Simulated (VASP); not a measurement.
Consider the following.

```
CELL_PARAMETERS angstrom
      1.56229    -2.70596     0.00000
      1.56229     2.70596     0.00000
      0.00000     0.00000     3.45438
ATOMIC_POSITIONS crystal
  Hf 0.00000 0.00000 0.00000
  B  0.33333 0.66667 0.50000
  B  0.66667 0.33333 0.50000
```

Calculation: PBEsol GGA, VASP's PBE PAW potentials (set 64) (plane waves; VASP). Numerical set-up: 600 eV cut-off, 18×18×14 Γ-centred mesh, first-order Methfessel-Paxton smearing of 0.10 eV, potentials Hf_pv B.

Each row applies one change to this cell, which was relaxed at other settings and keeps the small stress of the first row; at a fixed cut-off the stress holds a Pulay part, so it need not integrate to ΔE exactly. Stress is in GPa, positive when the cell is compressed.

| change | ΔE (meV/atom) | σxx | σyy | σzz | largest shear component, with its sign (GPa) | largest force (eV/Å) |
|---|---|---|---|---|---|---|
| none | 0.0 | 0.26 | 0.26 | -0.86 | 0.00 | 0.000 |
| uniaxial strain of +0.5 % along z | 0.6 | -0.38 | -0.38 | -3.22 | 0.00 | 0.000 |
| uniaxial strain of -0.5 % along z | 0.1 | 0.93 | 0.93 | 1.57 | 0.00 | 0.000 |
| uniaxial strain of +1.0 % along z | 1.9 | -1.01 | -1.01 | -5.50 | 0.00 | 0.000 |
| uniaxial strain of -1.0 % along z | 1.0 | 1.62 | 1.62 | 4.07 | 0.00 | 0.000 |
| uniaxial strain of +1.5 % along z | 3.9 | -1.61 | -1.61 | -7.71 | 0.00 | 0.000 |
| uniaxial strain of -1.5 % along z | 2.7 | 2.34 | 2.34 | 6.63 | 0.00 | 0.000 |
| uniaxial strain of +2.0 % along z | 6.6 | -2.20 | -2.20 | -9.84 | 0.00 | 0.000 |
| uniaxial strain of -2.0 % along z | 5.1 | 3.10 | 3.10 | 9.25 | 0.00 | 0.000 |
| uniaxial strain of +2.5 % along z | 9.9 | -2.77 | -2.77 | -11.90 | 0.00 | 0.000 |
| uniaxial strain of -2.5 % along z | 8.3 | 3.89 | 3.89 | 11.93 | 0.00 | 0.000 |
| uniaxial strain of +3.0 % along z | 13.8 | -3.33 | -3.33 | -13.88 | 0.00 | 0.000 |
| uniaxial strain of -3.0 % along z | 12.4 | 4.71 | 4.71 | 14.67 | 0.00 | 0.000 |

Failed runs are left out, and for metals the shear rows, which the mesh's noise covers.

The compound is HfB2 in the AlB2 type structure.
